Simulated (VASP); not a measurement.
These are vdW-DF-cx, VASP's PBE PAW potentials (set 64) (plane waves; VASP) values and carry that method's errors.

Input for VASP

File KPOINTS:
```
Regular mesh
0
G
6 6 6
```

### INCAR
```
SIGMA = 0.05
PREC = Accurate
LASPH = .TRUE.
ENCUT = 520
SYSTEM = Li2S
LUSE_VDW = .TRUE.
NELM = 100   ! most electronic steps
ALGO = Normal   ! blocked Davidson
ISMEAR = 0   ! Gaussian
IBRION = 2   ! conjugate gradients
LREAL = .FALSE.   ! projection in real space or not
ISIF = 3
EDIFFG = -0.02   ! ionic stop
AGGAC = 0.0
LWAVE = .FALSE.
LCHARG = .FALSE.
EDIFF = 1E-6   ! SCF stop (eV)
NSW = 60   ! most ionic steps
GGA = CX
```

POSCAR:
```
Li2S
1
   -0.0000000000     2.8272200708     2.8272200708
    2.8272200708     0.0000000000     2.8272200708
    2.8272200708     2.8272200708    -0.0000000000
Li S
2 1
Direct
  0.2500000000   0.2500000000   0.2500000000
  0.7500000000   0.7500000000   0.7500000000
  0.0000000000   0.0000000000   0.0000000000
```

POTCAR, in this order: Li_sv S (PBE.64 set). Program: vasp_std.

Output of the run:

OSZICAR:
```
       N       E                     dE             d eps       ncg     rms          rms(c)
DAV:   1     0.436182465769E+02    0.43618E+02   -0.56387E+03   320   0.116E+03
DAV:   2    -0.339209319485E+01   -0.47010E+02   -0.45591E+02   404   0.201E+02
DAV:   3    -0.882621655468E+01   -0.54341E+01   -0.54180E+01   534   0.581E+01
DAV:   4    -0.910987266748E+01   -0.28366E+00   -0.28346E+00   498   0.135E+01
DAV:   5    -0.911480206764E+01   -0.49294E-02   -0.49289E-02   496   0.172E+00    0.396E+00
DAV:   6    -0.881273430916E+01    0.30207E+00   -0.65789E-01   344   0.374E+00    0.302E+00
DAV:   7    -0.879367895778E+01    0.19055E-01   -0.18636E-01   454   0.228E+00    0.184E+00
DAV:   8    -0.880241911781E+01   -0.87402E-02   -0.33417E-02   404   0.133E+00    0.615E-01
DAV:   9    -0.880166211072E+01    0.75701E-03   -0.25756E-03   410   0.308E-01    0.219E-01
DAV:  10    -0.880210191239E+01   -0.43980E-03   -0.98568E-04   354   0.210E-01    0.115E-01
DAV:  11    -0.880210968340E+01   -0.77710E-05   -0.32071E-05   444   0.560E-02    0.339E-02
DAV:  12    -0.880211595188E+01   -0.62685E-05   -0.93516E-06   362   0.247E-02    0.504E-03
DAV:  13    -0.880211585379E+01    0.98082E-07   -0.73853E-07   372   0.759E-03
   1 F= -.88021159E+01 E0= -.88021159E+01  d E =-.880212E+01
       N       E                     dE             d eps       ncg     rms          rms(c)
DAV:   1    -0.881361002593E+01   -0.11494E-01   -0.15798E-01   326   0.295E+00    0.716E-01
DAV:   2    -0.880675065456E+01    0.68594E-02   -0.27134E-02   380   0.122E+00    0.312E-01
DAV:   3    -0.880565541767E+01    0.10952E-02   -0.39535E-03   352   0.403E-01    0.173E-01
DAV:   4    -0.880556742412E+01    0.87994E-04   -0.22553E-04   482   0.116E-01    0.826E-02
DAV:   5    -0.880555689849E+01    0.10526E-04   -0.69198E-05   572   0.676E-02    0.361E-02
DAV:   6    -0.880555570552E+01    0.11930E-05   -0.47582E-06   358   0.243E-02    0.141E-02
DAV:   7    -0.880555576096E+01   -0.55439E-07   -0.13226E-06   208   0.949E-03
   2 F= -.88055558E+01 E0= -.88055558E+01  d E =-.343991E-02
       N       E                     dE             d eps       ncg     rms          rms(c)
DAV:   1    -0.880951442591E+01   -0.39587E-02   -0.65401E-02   322   0.189E+00    0.463E-01
DAV:   2    -0.880665058078E+01    0.28638E-02   -0.11190E-02   380   0.789E-01    0.200E-01
DAV:   3    -0.880620428054E+01    0.44630E-03   -0.16253E-03   360   0.256E-01    0.112E-01
DAV:   4    -0.880616713192E+01    0.37149E-04   -0.92207E-05   506   0.732E-02    0.532E-02
DAV:   5    -0.880616217947E+01    0.49524E-05   -0.27375E-05   572   0.426E-02    0.229E-02
DAV:   6    -0.880616184982E+01    0.32965E-06   -0.17796E-06   316   0.146E-02
   3 F= -.88061618E+01 E0= -.88061618E+01  d E =-.404600E-02
```

**OUTCAR**
```
------------------------ aborting loop because EDIFF is reached ----------------------------------------
  FORCE on cell =-STRESS in cart. coord.  units (eV):
  Direction    XX          YY          ZZ          XY          YZ          ZX
  --------------------------------------------------------------------------------------
  Total       -0.0064360     -0.0064360     -0.0064360     -0.0000000      0.0000000      0.0000000
  in kB       -0.2224183     -0.2224183     -0.2224183     -0.0000000      0.0000000      0.0000000
  external PRESSURE =      -0.2224183 kB  Pullay stress =       0.0000000 kB
  volume of cell :       46.36
      direct lattice vectors                 reciprocal lattice vectors
     0.000000000  2.851296190  2.851296190    -0.175358843  0.175358843  0.175358843
     2.851296190  0.000000000  2.851296190     0.175358843 -0.175358843  0.175358843
     2.851296190  2.851296190  0.000000000     0.175358843  0.175358843 -0.175358843
 POSITION                                       TOTAL-FORCE (eV/Angst)
 -----------------------------------------------------------------------------------
      1.42565      1.42565      1.42565         0.000000      0.000000     -0.000000
      4.27694      4.27694      4.27694        -0.000000     -0.000000      0.000000
      0.00000      0.00000      0.00000        -0.000000     -0.000000     -0.000000
 -----------------------------------------------------------------------------------
    total drift:                                0.000000     -0.000000      0.000000
  FREE ENERGIE OF THE ION-ELECTRON SYSTEM (eV)
  ---------------------------------------------------
  free  energy   TOTEN  =        -8.8061618498 eV

  energy  without entropy=       -8.8061618498  energy(sigma->0) =       -8.80616185

 reached required accuracy - stopping structural energy minimisation
```
(Selected blocks of OUTCAR.)

**CONTCAR**
```
Li2S
   1.00000000000000
     0.0000000000000000    2.8512961901094904    2.8512961901094904
     2.8512961901094904    0.0000000000000000    2.8512961901094904
     2.8512961901094904    2.8512961901094904    0.0000000000000000
  Li              S
     2     1
Direct
     0.2500000000000000    0.2500000000000000    0.2500000000000000
     0.7500000000000000    0.7500000000000000    0.7500000000000000
     0.0000000000000000    0.0000000000000000    0.0000000000000000
```

Energy and stress use the plane-wave basis of the starting cell.

The compound is Li2S in the antifluorite structure. This run relaxes it. Symmetry was kept, so distortions that lower it aren't found. The start is the result of an earlier pass.
